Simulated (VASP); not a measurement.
# Au (Gold): structure and properties in VASP, part 3 of 5

What structure and properties does PBEsol give Au (Gold), and how near are they to the measured ones? Left out of this account: 1 further run (phonons: it ended without a result to show). The start is a cell from a database of measured crystal structures.

VASP 6.6.1, plane waves and PAW; the level of theory is named at each step.

Still holding for the runs below: This run has no spin polarisation. Its electron count is odd, so without a moment it is a metal by construction.

So far. Step 3 (Density, ELF and potential (PBEsol)): In this run the pressure is 0.01 GPa, small enough to go on. Step 4 (Band structure (PBEsol)): There is no gap at this level.

The database entry behind the starting cell differs from later determinations by our own check (about 0.15 % short), so it need not match the best structure at ambient conditions.

## 5. Total and projected DOS (PBEsol)

Level of this step: PBEsol; plane waves and PAW (Au) (VASP).

A density of states needs more k-points than a total energy; ISMEAR = -5 takes tetrahedra, and LORBIT projects the states on the PAW spheres. The mesh is finer than in the run before.

File INCAR:

```
SYSTEM = Au
PREC = Accurate
ENCUT = 400
EDIFF = 1E-06
NELM = 100
ISMEAR = -5
SIGMA = 0.2
LREAL = .FALSE.
ALGO = Normal
GGA = PS
NBANDS = 16
LASPH = .TRUE.
LORBIT = 11
LWAVE = .FALSE.
LCHARG = .FALSE.
KPAR = 2
NEDOS = 2001
```

File POSCAR:

```
Au
1.0
    0.0000000000      2.0404236080      2.0404236080
    2.0404236080      0.0000000000      2.0404236080
    2.0404236080      2.0404236080      0.0000000000
Au
1
Direct
    0.0000000000      0.0000000000      0.0000000000
```

File KPOINTS:

```
Automatic mesh
0
Gamma
14 14 14
0 0 0
```

Potentials, in the order of the species: Au (PBE family, release 64).

Launch:

```bash
> mpirun -np 2 vasp_std
```

What it wrote:

```text
[... set-up lines as in an earlier step ...]
 entering main loop
       N       E                     dE             d eps       ncg     rms          rms(c)
DAV:   1     0.450144426526E+02    0.45014E+02   -0.43839E+03  3488   0.484E+02
DAV:   2    -0.353668622041E+01   -0.48551E+02   -0.45763E+02  4592   0.145E+02
DAV:   3    -0.426125478196E+01   -0.72457E+00   -0.72386E+00  4128   0.163E+01
DAV:   4    -0.426371139943E+01   -0.24566E-02   -0.24564E-02  4336   0.108E+00
DAV:   5    -0.426372776097E+01   -0.16362E-04   -0.16358E-04  4144   0.786E-02    0.967E+00
DAV:   6    -0.395001413412E+01    0.31371E+00   -0.72352E-01  4360   0.552E+00    0.596E+00
DAV:   7    -0.392716975638E+01    0.22844E-01   -0.65574E-02  4792   0.166E+00    0.288E+00
DAV:   8    -0.392417385385E+01    0.29959E-02   -0.16319E-03  3720   0.292E-01    0.335E-01
DAV:   9    -0.392415457677E+01    0.19277E-04   -0.13700E-05  4592   0.245E-02    0.128E-02
DAV:  10    -0.392415756800E+01   -0.29912E-05   -0.11179E-06  4016   0.606E-03    0.132E-03
DAV:  11    -0.392415760752E+01   -0.39522E-07   -0.73926E-08  2240   0.184E-03
   1 F= -.39241576E+01 E0= -.39241576E+01  d E =0.000000E+00
 -----------------------------------------------------------------------------
|                                                                             |
|           W    W    AA    RRRRR   N    N  II  N    N   GGGG   !!!           |
|           W    W   A  A   R    R  NN   N  II  NN   N  G    G  !!!           |
|           W    W  A    A  R    R  N N  N  II  N N  N  G       !!!           |
|           W WW W  AAAAAA  RRRRR   N  N N  II  N  N N  G  GGG   !            |
|           WW  WW  A    A  R   R   N   NN  II  N   NN  G    G                |
|           W    W  A    A  R    R  N    N  II  N    N   GGGG   !!!           |
|                                                                             |
|     Tetrahedron method does not include variations of the Fermi             |
|     occupations, so forces and stress will be inaccurate. We suggest        |
|     using a different smearing scheme ISMEAR = 1 or 2 for metals in         |
|     relaxations.                                                            |
|                                                                             |
 -----------------------------------------------------------------------------
```

Run time: 4.8 s. Hardware: 2 MPI ranks of Intel Xeon 6975P-C (Granite Rapids), shared host; peak memory 0.25 GiB; 8.6 s of CPU time.

From OUTCAR (step 5):

```text
   k-points           NKPTS =    104   k-points in BZ     NKDIM =    104   number of bands    NBANDS=     16

   NELECT =      11.0000    total number of electrons

 E-fermi :   9.3746

 k-point     1 :       0.0000    0.0000    0.0000
  band No.  band energies     occupation
    ...
      2       4.6328      2.00000
      3       4.6328      2.00000
      4       4.6328      2.00000
      5       6.1709      2.00000
      6       6.1709      2.00000
      7      23.8250      0.00000
      8      27.8371      0.00000
      9      27.8371      0.00000
     10      27.8371      0.00000
     11      32.7138      0.00000
    ...

  Total       -0.0025410     -0.0025410     -0.0025410     -0.0000000      0.0000000      0.0000000
  in kB       -0.2396202     -0.2396202     -0.2396202     -0.0000000      0.0000000      0.0000000
  external PRESSURE =      -0.2396202 kB  Pullay stress =       0.0000000 kB

 POSITION                                       TOTAL-FORCE (eV/Angst)
 -----------------------------------------------------------------------------------
      0.00000      0.00000      0.00000         0.000000      0.000000      0.000000
 -----------------------------------------------------------------------------------
    total drift:                                0.000000      0.000000      0.000000

  FREE ENERGIE OF THE ION-ELECTRON SYSTEM (eV)
  ---------------------------------------------------
  free  energy   TOTEN  =        -3.9241576075 eV

  energy  without entropy=       -3.9241576075  energy(sigma->0) =       -3.92415761

[... 6 parts as in an earlier step ...]

[... 10 further parts left out ...]
```

With tetrahedra the forces and stress of a metal are not exact derivatives of the energy.

Numbers from this step:

* irreducible k-points: 104
* free energy (TOTEN): -3.924 eV
* Fermi energy: 9.375 eV
* pressure: -0.02396 GPa
* DOS at the Fermi level: 0.2837 states/eV/cell

The density of states has structure finer than the step of the table below, so its rows give means over 1 eV, whole bins alone (the curve runs from -12.0 to 7.91 eV). Peaks (eV: height): total -6.6: 1.89, -4.5: 3.77, -3.4: 2.18, -2.1: 3.10; Au d -6.5: 1.32, -4.5: 3.22, -3.4: 1.94, -2.1: 2.97; Au p -5.5: 0.0823, -4.5: 0.135, -3.9: 0.0798, 5.6: 0.124; Au s -6.9: 0.217, -4.5: 0.0645, 3.3: 0.149, 5.5: 0.117.

States under -12.0 eV and over 7.9 eV are left out. The density of states by energy, zero at the Fermi level; means over each step; values in states/eV/cell:

```csv
energy (eV),total,Au d,Au p,Au s
-11,0,0,0,0
-10,0.0160,6.0e-6,2.3e-4,0.00933
-9,0.0893,0.00199,0.00360,0.0486
-8,0.190,0.0238,0.0117,0.0853
-7,1.07,0.608,0.0349,0.183
-6,1.55,1.18,0.0508,0.0605
-5,2.14,1.75,0.0762,0.0315
-4,2.02,1.71,0.0726,0.0284
-3,1.79,1.62,0.0369,0.0169
-2,1.71,1.60,0.0216,0.0186
-1,0.287,0.183,0.0328,0.0303
0,0.288,0.142,0.0487,0.0410
1,0.287,0.112,0.0602,0.0494
2,0.270,0.0860,0.0556,0.0641
3,0.299,0.0797,0.0486,0.101
4,0.268,0.0652,0.0523,0.0830
5,0.357,0.0682,0.0954,0.0915
6,0.345,0.0588,0.0924,0.0942
7,0.278,0.0434,0.0817,0.0674
```

The finer mesh and the other smearing move the Fermi level by +0.14 eV from the 9×9×9 run, one measure of the sampling error in the zero of the bands above. Of the states within 0.3 eV of the Fermi level, the largest shares in the PAW spheres are Au d 49 %, Au p 17 % and Au s 15 %. The rest lies in smaller channels or between the spheres.

## 6. Volume scan with PBEsol, volume scale 0.94

An equation of state needs energies on both sides of the minimum, all on one mesh and cutoff.

File INCAR:

```
SYSTEM = Au
PREC = Accurate
ENCUT = 400
EDIFF = 1E-06
NELM = 100
ISMEAR = 1
SIGMA = 0.2
LREAL = .FALSE.
ALGO = Normal
GGA = PS
NBANDS = 11
LASPH = .TRUE.
LORBIT = 11
LWAVE = .FALSE.
LCHARG = .FALSE.
KPAR = 2
ISIF = 2
```

File POSCAR:

```
Au
1.0
    0.0000000000      1.9987706223      1.9987706223
    1.9987706223      0.0000000000      1.9987706223
    1.9987706223      1.9987706223      0.0000000000
Au
1
Direct
    0.0000000000      0.0000000000      0.0000000000
```

File KPOINTS:

```
Automatic mesh
0
Gamma
9 9 9
0 0 0
```

Launch:

```bash
> mpirun -np 2 vasp_std
```

What it wrote:

```text
[... set-up lines as in an earlier step ...]
 entering main loop
       N       E                     dE             d eps       ncg     rms          rms(c)
DAV:   1     0.326111896896E+02    0.32611E+02   -0.48386E+03   914   0.705E+02
DAV:   2    -0.388272490843E+01   -0.36494E+02   -0.34196E+02   866   0.162E+02
DAV:   3    -0.424233764198E+01   -0.35961E+00   -0.35950E+00   860   0.154E+01
DAV:   4    -0.424353305323E+01   -0.11954E-02   -0.11954E-02   875   0.102E+00
DAV:   5    -0.424354137480E+01   -0.83216E-05   -0.83217E-05   878   0.816E-02    0.117E+01
DAV:   6    -0.393918858255E+01    0.30435E+00   -0.80385E-01   830   0.771E+00    0.706E+00
DAV:   7    -0.391201942017E+01    0.27169E-01   -0.92324E-02   869   0.258E+00    0.304E+00
DAV:   8    -0.390865420601E+01    0.33652E-02   -0.31539E-03   833   0.551E-01    0.315E-01
DAV:   9    -0.390864095896E+01    0.13247E-04   -0.16082E-05   863   0.393E-02    0.109E-02
DAV:  10    -0.390864413724E+01   -0.31783E-05   -0.10937E-06   803   0.800E-03    0.109E-03
DAV:  11    -0.390864422314E+01   -0.85894E-07   -0.47537E-08   451   0.195E-03
   1 F= -.39086442E+01 E0= -.39089707E+01  d E =0.979350E-03
```

The job ended after 1.8 s (2 MPI ranks; peak memory 0.22 GiB; 2.6 s of CPU time).

Parts of OUTCAR (step 6):

```text
   ENCUT  =  400.0 eV  29.40 Ry    5.42 a.u.   4.61  4.61  4.61*2*pi/ulx,y,z

   NELECT =      11.0000    total number of electrons

 E-fermi :  10.1593

 k-point     1 :       0.0000    0.0000    0.0000
  band No.  band energies     occupation
    ...
      2       5.3648      2.00000
      3       5.3648      2.00000
      4       5.3648      2.00000
      5       7.0782      2.00000
      6       7.0782      2.00000
      7      24.7958      0.00000
      8      29.1626      0.00000
      9      29.1626      0.00000
     10      29.1626      0.00000
     11      34.2431      0.00000

  Total        1.3007923      1.3007923      1.3007923      0.0000000      0.0000000      0.0000000
  in kB      130.4967444    130.4967444    130.4967444      0.0000000      0.0000000      0.0000000
  external PRESSURE =     130.4967444 kB  Pullay stress =       0.0000000 kB

 POSITION                                       TOTAL-FORCE (eV/Angst)
 -----------------------------------------------------------------------------------
      0.00000      0.00000      0.00000         0.000000      0.000000      0.000000
 -----------------------------------------------------------------------------------
    total drift:                                0.000000     -0.000000     -0.000000

  FREE ENERGIE OF THE ION-ELECTRON SYSTEM (eV)
  ---------------------------------------------------
  free  energy   TOTEN  =        -3.9086442231 eV

  energy  without entropy=       -3.9096235727  energy(sigma->0) =       -3.90897067

[... 4 parts as in an earlier step ...]

[... 12 further parts left out ...]
```

The scan keeps the cell's shape and the fractional positions fixed.

This step gave:

```yaml
bands: 11
irreducible_k_points: 35
free_energy_toten: -3.909 eV
energy_at_zero_smearing: -3.909 eV
fermi_energy: 10.16 eV
pressure: 13.05 GPa
```

The pressure here is 13.05 GPa.

## 7. Volume scan with PBEsol, volume scale 0.96

INCAR is that of step 6.

File POSCAR:

```
Au
1.0
    0.0000000000      2.0128469355      2.0128469355
    2.0128469355      0.0000000000      2.0128469355
    2.0128469355      2.0128469355      0.0000000000
Au
1
Direct
    0.0000000000      0.0000000000      0.0000000000
```

KPOINTS is that of step 6.

Launch:

```bash
> mpirun -np 2 vasp_std
```

What it wrote:

```text
[... set-up lines as in an earlier step ...]
 entering main loop
       N       E                     dE             d eps       ncg     rms          rms(c)
DAV:   1     0.378115340340E+02    0.37812E+02   -0.49045E+03   850   0.711E+02
DAV:   2    -0.382974607635E+01   -0.41641E+02   -0.39008E+02   881   0.168E+02
DAV:   3    -0.426553416947E+01   -0.43579E+00   -0.43545E+00   875   0.167E+01
DAV:   4    -0.426692021459E+01   -0.13860E-02   -0.13860E-02   848   0.110E+00
DAV:   5    -0.426692994783E+01   -0.97332E-05   -0.97329E-05   890   0.874E-02    0.109E+01
DAV:   6    -0.395955713744E+01    0.30737E+00   -0.84018E-01   839   0.783E+00    0.667E+00
DAV:   7    -0.393447138335E+01    0.25086E-01   -0.83706E-02   869   0.244E+00    0.300E+00
DAV:   8    -0.393125174681E+01    0.32196E-02   -0.21674E-03   833   0.458E-01    0.286E-01
DAV:   9    -0.393124435410E+01    0.73927E-05   -0.87356E-06   869   0.271E-02    0.950E-03
DAV:  10    -0.393124721100E+01   -0.28569E-05   -0.99944E-07   821   0.808E-03    0.587E-04
DAV:  11    -0.393124727729E+01   -0.66290E-07   -0.30299E-08   454   0.152E-03
   1 F= -.39312473E+01 E0= -.39317050E+01  d E =0.137330E-02
```

Elapsed: 2 s, on 2 MPI ranks; peak memory 0.23 GiB.

OUTCAR, selected parts (step 7):

```text
   ENCUT  =  400.0 eV  29.40 Ry    5.42 a.u.   4.64  4.64  4.64*2*pi/ulx,y,z

   NELECT =      11.0000    total number of electrons

 E-fermi :   9.8078

 k-point     1 :       0.0000    0.0000    0.0000
  band No.  band energies     occupation
    ...
      2       5.1145      2.00000
      3       5.1145      2.00000
      4       5.1145      2.00000
      5       6.7662      2.00000
      6       6.7662      2.00000
      7      24.4623      0.00000
      8      28.7074      0.00000
      9      28.7074      0.00000
     10      28.7074      0.00000
     11      33.7166      0.00000

  Total        0.8286387      0.8286387      0.8286387      0.0000000      0.0000000     -0.0000000
  in kB       81.3979618     81.3979618     81.3979618      0.0000000      0.0000000     -0.0000000
  external PRESSURE =      81.3979618 kB  Pullay stress =       0.0000000 kB

  FREE ENERGIE OF THE ION-ELECTRON SYSTEM (eV)
  ---------------------------------------------------
  free  energy   TOTEN  =        -3.9312472773 eV

  energy  without entropy=       -3.9326205728  energy(sigma->0) =       -3.93170504

[... 6 parts as in an earlier step ...]

[... 11 further parts left out ...]
```

Numbers from this step:

```yaml
free_energy_toten: -3.931 eV
energy_at_zero_smearing: -3.932 eV
fermi_energy: 9.808 eV
pressure: 8.140 GPa
```

The pressure falls from 13.05 to 8.14 GPa.

The run ends at a pressure of 8.14 GPa.

## 8. Volume scan with PBEsol, volume scale 0.98

INCAR is that of step 7.

File POSCAR:

```
Au
1.0
    0.0000000000      2.0267290772      2.0267290772
    2.0267290772      0.0000000000      2.0267290772
    2.0267290772      2.0267290772      0.0000000000
Au
1
Direct
    0.0000000000      0.0000000000      0.0000000000
```

KPOINTS is that of step 7.

Launch:

```bash
> mpirun -np 2 vasp_std
```

What it wrote:

```text
[... set-up lines as in an earlier step ...]
 entering main loop
       N       E                     dE             d eps       ncg     rms          rms(c)
DAV:   1     0.334708335138E+02    0.33471E+02   -0.48285E+03   885   0.704E+02
DAV:   2    -0.386820863158E+01   -0.37339E+02   -0.34364E+02   866   0.159E+02
DAV:   3    -0.427853309408E+01   -0.41032E+00   -0.40978E+00   875   0.156E+01
DAV:   4    -0.427993150263E+01   -0.13984E-02   -0.13984E-02   863   0.105E+00
[...]
DAV:   9    -0.394409884304E+01    0.60129E-05   -0.17595E-05   866   0.343E-02    0.125E-02
DAV:  10    -0.394410140857E+01   -0.25655E-05   -0.12342E-06   863   0.936E-03    0.808E-04
DAV:  11    -0.394410147349E+01   -0.64916E-07   -0.35645E-08   457   0.160E-03
   1 F= -.39441015E+01 E0= -.39446397E+01  d E =0.161458E-02
```

Elapsed: 2 s, on 2 MPI ranks; peak memory 0.23 GiB.

OUTCAR, selected parts (step 8):

```text
  Total        0.3974310      0.3974310      0.3974310      0.0000000      0.0000000     -0.0000000
  in kB       38.2432856     38.2432856     38.2432856      0.0000000      0.0000000     -0.0000000
  external PRESSURE =      38.2432856 kB  Pullay stress =       0.0000000 kB

 POSITION                                       TOTAL-FORCE (eV/Angst)
 -----------------------------------------------------------------------------------
      0.00000      0.00000      0.00000         0.000000      0.000000      0.000000
 -----------------------------------------------------------------------------------
    total drift:                                0.000000     -0.000000      0.000000

  FREE ENERGIE OF THE ION-ELECTRON SYSTEM (eV)
  ---------------------------------------------------
  free  energy   TOTEN  =        -3.9441014735 eV

  energy  without entropy=       -3.9457160564  energy(sigma->0) =       -3.94463967

[... 1 part as in an earlier step ...]

[... 2 further parts left out ...]
[key lines of the parts left out:]
E-fermi :   9.4759
```

The pressure falls from 8.14 to 3.82 GPa.

The run ends at a pressure of 3.82 GPa.

## 9. Volume scan with PBEsol, volume scale 1

INCAR is that of step 8.

File POSCAR:

```
Au
1.0
    0.0000000000      2.0404236080      2.0404236080
    2.0404236080      0.0000000000      2.0404236080
    2.0404236080      2.0404236080      0.0000000000
Au
1
Direct
    0.0000000000      0.0000000000      0.0000000000
```

KPOINTS is that of step 8.

Launch:

```bash
> mpirun -np 2 vasp_std
```

What it wrote:

```text
[... set-up lines as in an earlier step ...]
 entering main loop
       N       E                     dE             d eps       ncg     rms          rms(c)
DAV:   1     0.347210617649E+02    0.34721E+02   -0.48491E+03   866   0.708E+02
DAV:   2    -0.384688091794E+01   -0.38568E+02   -0.36435E+02   896   0.162E+02
DAV:   3    -0.428254078353E+01   -0.43566E+00   -0.43593E+00   868   0.163E+01
DAV:   4    -0.428378099905E+01   -0.12402E-02   -0.12402E-02   866   0.103E+00
[...]
DAV:   9    -0.394834397035E+01    0.81729E-05   -0.47393E-05   866   0.556E-02    0.208E-02
DAV:  10    -0.394834607136E+01   -0.21010E-05   -0.13878E-06   854   0.112E-02    0.103E-03
DAV:  11    -0.394834611929E+01   -0.47928E-07   -0.63213E-08   436   0.204E-03
   1 F= -.39483461E+01 E0= -.39486916E+01  d E =0.103640E-02
```

Wall time 2 s (2 MPI ranks); peak memory 0.23 GiB; 3 s of CPU time.

Parts of OUTCAR (step 9):

```text
  Total        0.0011381      0.0011381      0.0011381     -0.0000000      0.0000000     -0.0000000
  in kB        0.1073284      0.1073284      0.1073284     -0.0000000      0.0000000     -0.0000000
  external PRESSURE =       0.1073284 kB  Pullay stress =       0.0000000 kB

 POSITION                                       TOTAL-FORCE (eV/Angst)
 -----------------------------------------------------------------------------------
      0.00000      0.00000      0.00000        -0.000000      0.000000      0.000000
 -----------------------------------------------------------------------------------
    total drift:                                0.000000     -0.000000      0.000000

  FREE ENERGIE OF THE ION-ELECTRON SYSTEM (eV)
  ---------------------------------------------------
  free  energy   TOTEN  =        -3.9483461193 eV

  energy  without entropy=       -3.9493825145  energy(sigma->0) =       -3.94869158

[... 2 parts as in an earlier step ...]

[... 1 further part left out ...]
[key lines of the parts left out:]
E-fermi :   9.2307
```

The pressure falls from 3.82 to 0.01 GPa.

The run ends at a pressure of 0.01 GPa.

## 10. Volume scan with PBEsol, volume scale 1.02

INCAR is that of step 9.

File POSCAR:

```
Au
1.0
    0.0000000000      2.0539367409      2.0539367409
    2.0539367409      0.0000000000      2.0539367409
    2.0539367409      2.0539367409      0.0000000000
Au
1
Direct
    0.0000000000      0.0000000000      0.0000000000
```

KPOINTS is that of step 9.

Launch:

```bash
> mpirun -np 2 vasp_std
```

What it wrote:

```text
[... set-up lines as in an earlier step ...]
 entering main loop
       N       E                     dE             d eps       ncg     rms          rms(c)
DAV:   1     0.381135546498E+02    0.38114E+02   -0.49340E+03   842   0.717E+02
DAV:   2    -0.378751217526E+01   -0.41901E+02   -0.39373E+02   878   0.168E+02
DAV:   3    -0.427799229728E+01   -0.49048E+00   -0.49025E+00   874   0.174E+01
DAV:   4    -0.427959684860E+01   -0.16046E-02   -0.16045E-02   863   0.119E+00
[...]
DAV:   9    -0.394492462211E+01    0.13516E-04   -0.10105E-04   860   0.815E-02    0.245E-02
DAV:  10    -0.394492601284E+01   -0.13907E-05   -0.35273E-06   848   0.165E-02    0.323E-03
DAV:  11    -0.394492609031E+01   -0.77473E-07   -0.40710E-08   442   0.159E-03
   1 F= -.39449261E+01 E0= -.39449905E+01  d E =0.193269E-03
```

It took 2 s on 2 MPI ranks; peak memory 0.23 GiB; 3 s of CPU time.

OUTCAR, selected parts (step 10):

```text
  Total       -0.3611444     -0.3611444     -0.3611444      0.0000000      0.0000000      0.0000000
  in kB      -33.3887554    -33.3887554    -33.3887554      0.0000000      0.0000000      0.0000000
  external PRESSURE =     -33.3887554 kB  Pullay stress =       0.0000000 kB

  FREE ENERGIE OF THE ION-ELECTRON SYSTEM (eV)
  ---------------------------------------------------
  free  energy   TOTEN  =        -3.9449260903 eV

  energy  without entropy=       -3.9451193592  energy(sigma->0) =       -3.94499051

[... 2 parts as in an earlier step ...]

[... 2 further parts left out ...]
[key lines of the parts left out:]
E-fermi :   8.9991
```

The pressure falls from 0.01 to -3.34 GPa.

The run ends at a pressure of -3.34 GPa.

(Continued in part 4 of 5.)

[Lines on the potential files, build, host, timing and source positions are cut from VASP's logs without a mark.]

[Logs are printed without paths, hosts, clocks, repeated set-up lines and the standing remarks that a program may print on its own settings, such as how far it seeks lower states.]

[Hosts, paths, dates, database ids (printed as entryN), source tags and the programs' standing remarks are cut or masked in the printed files.]

[A measured line is paired with the nearest computed mode of its activity, which favours agreement.]

[In band tables of VASP the shares of atoms and orbitals are scaled to a sum of 1 inside the atoms' spheres.]
